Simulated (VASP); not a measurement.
Computed with PBE GGA with D4 dispersion, VASP's PBE PAW potentials (set 64) (plane waves; VASP 6.6.1).

A VASP calculation is set up with these files.

### INCAR
```
! general
SYSTEM  = EuS
PREC    = Accurate
ENCUT   = 520
LREAL   = F   ! projection in real space or not
LASPH   = T   ! aspherical one-centre terms

! electronic loop
EDIFF   = 1E-6
NELM    = 100   ! most electronic steps
ALGO    = Normal   ! blocked Davidson
LMAXMIX = 6

! smearing
ISMEAR  = 0
SIGMA   = 0.05

! functional
GGA     = PE   ! PBE
IVDW    = 13

! ions
IBRION  = 2
NSW     = 60
ISIF    = 3   ! ions, shape and volume
EDIFFG  = -0.01

! output
LWAVE   = F
LCHARG  = F
```

POSCAR:
```
EuS
1
    0.0000000000     2.9042738862     2.9042738862
    2.9042738862    -0.0000000000     2.9042738862
    2.9042738862     2.9042738862    -0.0000000000
Eu S
1 1
Direct
  0.0000000000   0.0000000000   0.0000000000
  0.5000000000   0.5000000000   0.5000000000
```

### KPOINTS
```
kpoints
0
Gamma
7 7 7
0 0 0
```

POTCAR, in this order: Eu_2 S (PBE.64 set). Program: vasp_std.

Output of the run:

File OUTCAR:
```
 ion  position               nearest neighbor table
   1  0.000  0.000  0.000-   2 2.90   2 2.90   2 2.90   2 2.90   2 2.90   2 2.90
   2  0.500  0.500  0.500-   1 2.90   1 2.90   1 2.90   1 2.90   1 2.90   1 2.90
  LATTYP: Found a face centered cubic cell.
 ALAT       =     5.8085477724
 Subroutine PRICEL returns:
 Original cell was already a primitive cell.
 Subroutine GETGRP returns: Found 48 space group operations
The static configuration has the point symmetry O_h .
The dynamic configuration has the point symmetry O_h .
 Subroutine INISYM returns: Found 48 space group operations
 Subroutine IBZKPT returns following result:
 Found     20 irreducible k-points:

 Following reciprocal coordinates:
            Coordinates               Weight
  0.000000  0.000000  0.000000      1.000000
  0.142857  0.000000  0.000000      8.000000
  0.285714  0.000000  0.000000      8.000000
  0.428571  0.000000  0.000000      8.000000
  0.142857  0.142857  0.000000      6.000000
  0.285714  0.142857  0.000000     24.000000
  0.428571  0.142857  0.000000     24.000000
 -0.428571  0.142857  0.000000     24.000000
 -0.285714  0.142857  0.000000     24.000000
...
```

### OSZICAR
```
       N       E                     dE             d eps       ncg     rms          rms(c)
DAV:   1     0.708560006478E+02    0.70856E+02   -0.61243E+03   456   0.114E+03
DAV:   2    -0.440407169652E+01   -0.75260E+02   -0.71672E+02   646   0.282E+02
DAV:   3    -0.107945837285E+02   -0.63905E+01   -0.63178E+01   722   0.669E+01
DAV:   4    -0.108918032006E+02   -0.97219E-01   -0.97056E-01   712   0.725E+00
DAV:   5    -0.108934269829E+02   -0.16238E-02   -0.16232E-02   708   0.877E-01    0.148E+01
DAV:   6    -0.106080077766E+02    0.28542E+00   -0.85275E-01   693   0.567E+00    0.102E+01
DAV:   7    -0.106247397029E+02   -0.16732E-01   -0.18904E-01   760   0.296E+00    0.303E+00
DAV:   8    -0.106255438163E+02   -0.80411E-03   -0.27994E-02   701   0.115E+00    0.125E-01
DAV:   9    -0.106258610364E+02   -0.31722E-03   -0.77786E-04   578   0.244E-01    0.114E-01
DAV:  10    -0.106261674507E+02   -0.30641E-03   -0.46572E-04   568   0.162E-01    0.774E-02
DAV:  11    -0.106261581637E+02    0.92870E-05   -0.74547E-05   728   0.608E-02    0.203E-02
DAV:  12    -0.106261590810E+02   -0.91737E-06   -0.31004E-06   548   0.149E-02
   1 F= -.11248996E+02 E0= -.11248996E+02  d E =-.112490E+02
```

**OUTCAR**
```
------------------------ aborting loop because EDIFF is reached ----------------------------------------
  Edisp (eV):   -0.62284
  FORCE on cell =-STRESS in cart. coord.  units (eV):
  Direction    XX          YY          ZZ          XY          YZ          ZX
  --------------------------------------------------------------------------------------
  Total       0.00386     0.00386     0.00386     0.00000     0.00000     0.00000
  in kB       0.12632     0.12632     0.12632     0.00000     0.00000     0.00000
  external pressure =        0.13 kB  Pullay stress =        0.00 kB
  volume of cell :       48.99
      direct lattice vectors                 reciprocal lattice vectors
     0.000000000  2.904273886  2.904273886    -0.172160072  0.172160072  0.172160072
     2.904273886  0.000000000  2.904273886     0.172160072 -0.172160072  0.172160072
     2.904273886  2.904273886  0.000000000     0.172160072  0.172160072 -0.172160072
  FREE ENERGIE OF THE ION-ELECTRON SYSTEM (eV)
  ---------------------------------------------------
  free  energy   TOTEN  =       -11.2489958811 eV

  energy  without entropy=      -11.2489958811  energy(sigma->0) =      -11.24899588

 reached required accuracy - stopping structural energy minimisation
```
(Selected blocks of OUTCAR.)

The 4f electrons are frozen in the core of the lanthanide potential, so 4f levels, which can set the real gap, and their magnetism are missing.

The compound is EuS in the rock salt structure. It was relaxed first, which changed the volume by -8 %. The start is the result of an earlier pass.
